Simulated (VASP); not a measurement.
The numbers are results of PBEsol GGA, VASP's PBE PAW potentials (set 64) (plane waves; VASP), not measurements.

A VASP calculation is set up with these files.

KPOINTS:
```
k-points along high-symmetry lines
15
Line-mode
Reciprocal
  0.000000   0.000000   0.000000 ! GAMMA
  0.000000   0.500000   0.000000 ! X

  0.000000   0.500000   0.000000 ! X
  0.500000   0.500000   0.000000 ! M

  0.500000   0.500000   0.000000 ! M
  0.000000   0.000000   0.000000 ! GAMMA

  0.000000   0.000000   0.000000 ! GAMMA
  0.500000   0.500000   0.500000 ! R

  0.500000   0.500000   0.500000 ! R
  0.000000   0.500000   0.000000 ! X

  0.500000   0.500000   0.500000 ! R
  0.500000   0.500000   0.000000 ! M
```

INCAR:
```
! general
SYSTEM  = Ga4As3Sb
PREC    = Accurate
ENCUT   = 400
LREAL   = .FALSE.
LASPH   = .TRUE.
ICHARG  = 11

! electronic loop
EDIFF   = 1E-7
NELM    = 100
ALGO    = Normal
LMAXMIX = 4

! smearing
ISMEAR  = 0
SIGMA   = 0.05

! functional
GGA     = PS

! output
LWAVE   = .FALSE.
LCHARG  = .FALSE.
LORBIT  = 11
```

**POSCAR**
```
Ga4As3Sb
1
    5.7751122980     0.0000000000     0.0000000000
    0.0000000000     5.7751122980     0.0000000000
    0.0000000000     0.0000000000     5.7751122980
Ga Sb As
4 1 3
Direct
  0.9914415461   0.9914415461   0.9914415461
  0.5085584539   0.5085584539   0.9914415461
  0.5085584539   0.9914415461   0.5085584539
  0.9914415461   0.5085584539   0.5085584539
  0.2500000000   0.2500000000   0.2500000000
  0.7500000000   0.7500000000   0.2500000000
  0.7500000000   0.2500000000   0.7500000000
  0.2500000000   0.7500000000   0.7500000000
```

POTCAR, in this order: Ga_d Sb As (PBE.64 set). Program: vasp_std. Read from the step before: CHGCAR.

The run wrote:

File OSZICAR:
```
       N       E                     dE             d eps       ncg     rms          rms(c)
DAV:   1     0.548201166689E+03    0.54820E+03   -0.28830E+04  8083   0.199E+03
DAV:   2     0.506033818078E+02   -0.49760E+03   -0.48609E+03  8388   0.510E+02
DAV:   3    -0.282227309139E+02   -0.78826E+02   -0.75594E+02  8946   0.154E+02
DAV:   4    -0.330794544818E+02   -0.48567E+01   -0.47100E+01  9484   0.376E+01
DAV:   5    -0.332283850269E+02   -0.14893E+00   -0.14639E+00  9361   0.631E+00
DAV:   6    -0.332351374960E+02   -0.67525E-02   -0.67371E-02 11598   0.132E+00
DAV:   7    -0.332352444999E+02   -0.10700E-03   -0.10697E-03  9873   0.140E-01
DAV:   8    -0.332352468894E+02   -0.23895E-05   -0.23896E-05 11511   0.248E-02
DAV:   9    -0.332352469220E+02   -0.32669E-07   -0.32941E-07  7259   0.250E-03
   1 F= -.33235247E+02 E0= -.33233502E+02  d E =-.349008E-02
```

**OUTCAR**
```
 val. band max:        4.1211412880   @ k =   0.0000   0.0000   0.0000

 cond. band min:       4.3624617995   @ k =   0.0000   0.0357   0.0000



 k-point     1 :       0.0000    0.0000    0.0000
  band No.  band energies     occupation
      1     -10.8611      2.00000
      2     -10.8611      2.00000
      3     -10.8422      2.00000
      4     -10.7627      2.00000
      5     -10.7627      2.00000
      6     -10.7627      2.00000
      7     -10.7259      2.00000
      8     -10.7259      2.00000
      9     -10.7259      2.00000
     10     -10.7159      2.00000
     11     -10.7159      2.00000
     12     -10.7159      2.00000
     13     -10.7129      2.00000
     14     -10.7129      2.00000
     15     -10.7129      2.00000
     16     -10.6925      2.00000
     17     -10.6925      2.00000
     18     -10.6818      2.00000
     19     -10.6818      2.00000
     20     -10.6818      2.00000
     21      -8.4161      2.00000
     22      -6.2646      2.00000
     23      -6.2646      2.00000
     24      -4.9782      2.00000
     25      -2.7629      2.00000
     26      -2.7629      2.00000
     27      -2.7629      2.00000
     28       1.3254      2.00000
     29       1.3254      2.00000
     30       1.3254      2.00000
     31       1.4718      2.00000
     32       1.4718      2.00000
     33       1.4718      2.00000
     34       4.1057      1.77299
     35       4.1211      1.55917
     36       4.1211      1.55917
     37       4.1211      1.55917
     38       5.4310      0.00000
     39       5.4310      0.00000
     40       5.4310      0.00000
     41       5.4342      0.00000
     42       5.4342      0.00000
     43       5.5573      0.00000

 k-point     2 :       0.0000    0.0357    0.0000
  band No.  band energies     occupation
      1     -10.8611      2.00000
      2     -10.8609      2.00000
      3     -10.8421      2.00000
      4     -10.7631      2.00000
      5     -10.7627      2.00000
      6     -10.7627      2.00000
...
```

The band edges printed at the top of the OUTCAR don't give a gap: bands 36 and 37 (the 72 electrons fill 36 bands) are degenerate at Γ, at 4.1211 eV, so the gap is zero at this level. VASP counts the partly filled band 37 at Γ as valence. PBEsol underestimates gaps, and GaAs-rich Ga(As,Sb) alloys are semiconductors in reality.

The density is held fixed in this step, so its total energy and stress have no physical meaning. Unless said otherwise, spin-orbit coupling is left out, though it shifts the bands of the heavy elements here.

The structure was generated: Ga4As3Sb was put into an ordered model structure (P-43m), which need not be its known phase. It was relaxed first.
